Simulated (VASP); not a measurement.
Level of theory: PBE GGA, VASP's PBE PAW potentials (set 64) (plane waves; VASP).

VASP input:

**INCAR**
```
# general
SYSTEM =Re16
PREC   =Normal
ENCUT  =400
LREAL  =.FALSE.
LASPH  =.TRUE.

# electronic loop
EDIFF  =1E-6
NELM   =100
NELMIN =4
ALGO   =Normal
LMAXMIX=6

# smearing
ISMEAR =1
SIGMA  =0.1

# functional
GGA    =PE

# output
LWAVE  =.FALSE.
LCHARG =.FALSE.
LORBIT =11
LVHAR  =.TRUE.

# other
LDIPOL =.TRUE.
IDIPOL =3
DIPOL  =0.5 0.5 0.5
```

POSCAR:
```
Re16
1
    5.5447392891     0.0000000000     0.0000000000
    2.7723696446     4.8018848518     0.0000000000
    0.0000000000     0.0000000000    20.8103891829
Re
16
Direct
  0.8333330000   0.3333330000   0.3429191032
  0.3333330000   0.3333330000   0.3429191032
  0.8333330000   0.8333330000   0.3429191032
  0.3333330000   0.8333330000   0.3429191032
  0.0000000000   0.0000000000   0.4436171459
  0.5000000000   0.0000000000   0.4436171459
  0.0000000000   0.5000000000   0.4436171459
  0.5000000000   0.5000000000   0.4436171459
  0.8333330000   0.3333330000   0.5563828541
  0.3333330000   0.3333330000   0.5563828541
  0.8333330000   0.8333330000   0.5563828541
  0.3333330000   0.8333330000   0.5563828541
  0.0000000000   0.0000000000   0.6570808968
  0.5000000000   0.0000000000   0.6570808968
  0.0000000000   0.5000000000   0.6570808968
  0.5000000000   0.5000000000   0.6570808968
```

**KPOINTS**
```
Regular mesh
0
gamma
6 6 1
```

POTCAR, in this order: Re (PBE.64 set). Program: vasp_std. Read from the step before: WAVECAR.

The run wrote:

File OSZICAR:
```
       N       E                     dE             d eps       ncg     rms          rms(c)
DAV:   1    -0.190342194315E+03   -0.19034E+03   -0.21829E-03  1876   0.529E-01    0.122E-01
DAV:   2    -0.190344479407E+03   -0.22851E-02   -0.22502E-02  1852   0.189E+00    0.361E-01
DAV:   3    -0.190341448302E+03    0.30311E-02   -0.80992E-03  1841   0.131E+00    0.682E-02
DAV:   4    -0.190341590087E+03   -0.14178E-03   -0.24411E-03  1868   0.265E-01    0.244E-02
DAV:   5    -0.190341628502E+03   -0.38415E-04   -0.34693E-04  1836   0.908E-02    0.123E-02
DAV:   6    -0.190341637103E+03   -0.86017E-05   -0.88748E-05  1444   0.330E-02    0.416E-03
DAV:   7    -0.190341639524E+03   -0.24208E-05   -0.16778E-05  1075   0.211E-02    0.748E-03
DAV:   8    -0.190341641280E+03   -0.17555E-05   -0.45589E-06   769   0.175E-02    0.777E-03
DAV:   9    -0.190341641588E+03   -0.30789E-06   -0.13415E-06   707   0.127E-02
   1 F= -.19034164E+03 E0= -.19034121E+03  d E =-.130871E-02
```

### OUTCAR
```
------------------------ aborting loop because EDIFF is reached ----------------------------------------
  FORCE on cell =-STRESS in cart. coord.  units (eV):
  Direction    XX          YY          ZZ          XY          YZ          ZX
  --------------------------------------------------------------------------------------
  Total       -9.7384837     -9.7384828     -0.2722107     -0.0000000      0.0000000      0.0000000
  in kB      -28.1597535    -28.1597508     -0.7871232     -0.0000000      0.0000000      0.0000000
  external PRESSURE =     -19.0355425 kB  Pullay stress =       0.0000000 kB
  volume of cell :      554.08
      direct lattice vectors                 reciprocal lattice vectors
     5.544739289  0.000000000  0.000000000     0.180351131 -0.104125779  0.000000000
     2.772369645  4.801884852  0.000000000     0.000000000  0.208251558  0.000000000
     0.000000000  0.000000000 20.810389183     0.000000000  0.000000000  0.048052922
 POSITION                                       TOTAL-FORCE (eV/Angst)
 -----------------------------------------------------------------------------------
      5.54474      1.60063      7.13628        -0.000000      0.000000      0.001186
      2.77237      1.60063      7.13628        -0.000000      0.000000      0.001186
      6.93092      4.00157      7.13628        -0.000000      0.000000      0.001186
      4.15855      4.00157      7.13628         0.000000     -0.000000      0.001186
      0.00000      0.00000      9.23185        -0.000000     -0.000000      0.000689
      2.77237      0.00000      9.23185        -0.000000     -0.000000      0.000689
      1.38618      2.40094      9.23185        -0.000000     -0.000000      0.000689
      4.15855      2.40094      9.23185         0.000000     -0.000000      0.000689
      5.54474      1.60063     11.57854         0.000000      0.000000     -0.000689
      2.77237      1.60063     11.57854         0.000000      0.000000     -0.000689
      6.93092      4.00157     11.57854         0.000000      0.000000     -0.000689
      4.15855      4.00157     11.57854         0.000000      0.000000     -0.000689
      0.00000      0.00000     13.67411         0.000000     -0.000000     -0.001186
      2.77237      0.00000     13.67411        -0.000000     -0.000000     -0.001186
      1.38618      2.40094     13.67411         0.000000     -0.000000     -0.001186
      4.15855      2.40094     13.67411         0.000000     -0.000000     -0.001186
 -----------------------------------------------------------------------------------
    total drift:                                0.000661      0.000382     -0.000133
  FREE ENERGIE OF THE ION-ELECTRON SYSTEM (eV)
  ---------------------------------------------------
  free  energy   TOTEN  =      -190.3416415876 eV

  energy  without entropy=     -190.3403328737  energy(sigma->0) =     -190.34120535

 total charge

# of ion       s       p       d       tot
------------------------------------------
    1        0.630   0.518   4.830   5.978
    2        0.630   0.518   4.830   5.978
    3        0.630   0.518   4.830   5.978
    4        0.630   0.518   4.830   5.978
    5        0.623   0.676   4.847   6.146
    6        0.623   0.676   4.847   6.146
    7        0.623   0.676   4.847   6.146
    8        0.623   0.676   4.847   6.146
    9        0.623   0.676   4.847   6.146
   10        0.623   0.676   4.847   6.146
   11        0.623   0.676   4.847   6.146
   12        0.623   0.676   4.847   6.146
   13        0.630   0.518   4.830   5.978
   14        0.630   0.518   4.830   5.978
   15        0.630   0.518   4.830   5.978
   16        0.630   0.518   4.830   5.978
--------------------------------------------------
tot         10.028   9.554  77.416  96.998
```
(Selected blocks of OUTCAR.)

The cell is a thin slab with vacuum, built from Re (hcp): (001) face.
